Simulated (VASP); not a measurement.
Level of theory: optB86b-vdW, VASP's PBE PAW potentials (set 64) (plane waves; VASP).

A VASP calculation is set up with these files.

**KPOINTS**
```
k-points along high-symmetry lines
15
Line-mode
Reciprocal
  0.000000   0.000000   0.000000 ! GAMMA
  0.500000   0.000000   0.500000 ! X

  0.500000   0.000000   0.500000 ! X
  0.625000   0.250000   0.625000 ! U

  0.375000   0.375000   0.750000 ! K
  0.000000   0.000000   0.000000 ! GAMMA

  0.000000   0.000000   0.000000 ! GAMMA
  0.500000   0.500000   0.500000 ! L

  0.500000   0.500000   0.500000 ! L
  0.500000   0.250000   0.750000 ! W

  0.500000   0.250000   0.750000 ! W
  0.500000   0.000000   0.500000 ! X
```

POSCAR:
```
Ag
4.090
  0.0000000000   0.5000000000   0.5000000000
  0.5000000000   0.0000000000   0.5000000000
  0.5000000000   0.5000000000   0.0000000000
Ag
1
direct
  0.0000000000   0.0000000000   0.0000000000
```

INCAR:
```
SYSTEM = Ag
PREC = Accurate
ENCUT = 520
EDIFF = 1E-7
NELM = 100
ALGO = Normal
LREAL = .FALSE.
LASPH = .TRUE.
ISMEAR = 0
SIGMA = 0.05
GGA = MK
PARAM1 = 0.1234
PARAM2 = 1.0
LUSE_VDW = .TRUE.
AGGAC = 0.0
LMAXMIX = 4
LWAVE = .FALSE.
LCHARG = .FALSE.
LORBIT = 11
ICHARG = 11
```

POTCAR, in this order: Ag (PBE.64 set). Program: vasp_std. Read from the step before: CHGCAR.

What VASP printed:

### OUTCAR
```
 ion  position               nearest neighbor table
   1  0.000  0.000  0.000-
  LATTYP: Found a face centered cubic cell.
 ALAT       =     4.0900000000
 Subroutine PRICEL returns:
 Original cell was already a primitive cell.
 Subroutine GETGRP returns: Found 48 space group operations
The static configuration has the point symmetry O_h .
The dynamic configuration has the point symmetry O_h .
 Subroutine INISYM returns: Found 48 space group operations
   k-points           NKPTS =     90   k-points in BZ     NKDIM =     90   number of bands    NBANDS=      9
   number of dos      NEDOS =    301   number of ions     NIONS =      1
   total plane-waves  NPLWV =  13824
   dimension x,y,z NGX =    24 NGY =   24 NGZ =   24
   dimension x,y,z NGXF=    48 NGYF=   48 NGZF=   48
   ions per type =               1
   PREC   = accura    normal or accurate (medium, high low for compatibility)
   ISTART =      0    job   : 0-new  1-cont  2-samecut
   ICHARG =     11    charge: 1-file 2-atom 10-const
   ISPIN  =      1    spin polarized calculation?
   LNONCOLLINEAR =      F non collinear calculations
   LSORBIT =      F    spin-orbit coupling
   INIWAV =      1    electr: 0-lowe 1-rand  2-diag
   ENCUT  =  520.0 eV  38.22 Ry    6.18 a.u.   5.38  5.38  5.38*2*pi/ulx,y,z
   NELM   =    100;   NELMIN=  2; NELMDL= -5     # of ELM steps
   EDIFF  = 0.1E-06   stopping-criterion for ELM
   LREAL  =      F    real-space projection
   NLSPLINE    = F    spline interpolate recip. space projectors
   LMAXMIX     =    4 max onsite mixed and CHGCAR
   VOSKOWN=      0    Vosko Wilk Nusair interpolation
   EDIFFG = 0.1E-05   stopping-criterion for IOM
   NSW    =      0    number of steps for IOM
   NBLOCK =      1;   KBLOCK =      1    inner block; outer block
   IBRION =     -1    ionic relax: 0-MD 1-quasi-New 2-CG
   NFREE  =      0    steps in history (QN), initial steepest desc. (CG)
   ISIF   =      2    stress and relaxation
   ISYM   =      2    0-nonsym 1-usesym 2-fastsym
   TEIN   =    0.0    initial temperature
   TEBEG  =    0.0;   TEEND  =   0.0 temperature during run
   SMASS  =  -3.00    Nose mass-parameter (am)
...
```

### OSZICAR
```
       N       E                     dE             d eps       ncg     rms          rms(c)
DAV:   1     0.493618987640E+02    0.49362E+02   -0.58341E+03  1636   0.110E+03
DAV:   2     0.655110371736E-01   -0.49296E+02   -0.46905E+02  1678   0.213E+02
DAV:   3    -0.300716255437E+00   -0.36623E+00   -0.36606E+00  1947   0.221E+01
DAV:   4    -0.301611094489E+00   -0.89484E-03   -0.89482E-03  1834   0.960E-01
DAV:   5    -0.301618421360E+00   -0.73269E-05   -0.73264E-05  1917   0.784E-02
DAV:   6    -0.301618501462E+00   -0.80103E-07   -0.81168E-07  1813   0.675E-03
   1 F= -.30161850E+00 E0= -.30128476E+00  d E =-.667480E-03
```

**OUTCAR**
```
 val. band max:        9.4891008727   @ k =   0.5000   0.4107   0.5893

 cond. band min:       9.5123274894   @ k =   0.4643   0.0000   0.4643



 k-point     1 :       0.0000    0.0000    0.0000
  band No.  band energies     occupation
      1       0.5049      2.00000
      2       3.4609      2.00000
      3       3.4609      2.00000
      4       3.4609      2.00000
      5       4.4901      2.00000
      6       4.4901      2.00000
      7      24.3764      0.00000
      8      27.8213      0.00000
      9      27.8213      0.00000

 k-point     2 :       0.0357    0.0000    0.0357
  band No.  band energies     occupation
      1       0.5584      2.00000
      2       3.4398      2.00000
      3       3.4803      2.00000
      4       3.4803      2.00000
      5       4.4689      2.00000
      6       4.4992      2.00000
      7      24.3957      0.00000
      8      27.5987      0.00000
      9      27.6897      0.00000

 k-point     3 :       0.0714    0.0000    0.0714
  band No.  band energies     occupation
      1       0.7168      2.00000
      2       3.3782      2.00000
      3       3.5380      2.00000
      4       3.5380      2.00000
      5       4.4080      2.00000
      6       4.5259      2.00000
      7      24.4517      0.00000
      8      27.0769      0.00000
      9      27.2908      0.00000

 k-point     4 :       0.1071    0.0000    0.1071
  band No.  band energies     occupation
      1       0.9734      2.00000
      2       3.2802      2.00000
      3       3.6332      2.00000
      4       3.6332      2.00000
      5       4.3176      2.00000
      6       4.5691      2.00000
      7      24.5385      0.00000
      8      26.4699      0.00000
      9      26.6393      0.00000

 k-point     5 :       0.1429    0.0000    0.1429
  band No.  band energies     occupation
      1       1.3124      2.00000
      2       3.1526      2.00000
      3       3.7637      2.00000
      4       3.7637      2.00000
...
```

The density is held fixed in this step, so its total energy and stress have no physical meaning. Ag is a metal: the printed band maximum and minimum are only the nearest levels on either side of a Fermi level found from the path's k-points alone, not the edges of a gap. The Fermi level should be taken from the self-consistent step on a regular mesh.

The compound is Ag in the fcc structure. The cell was not relaxed at this level.
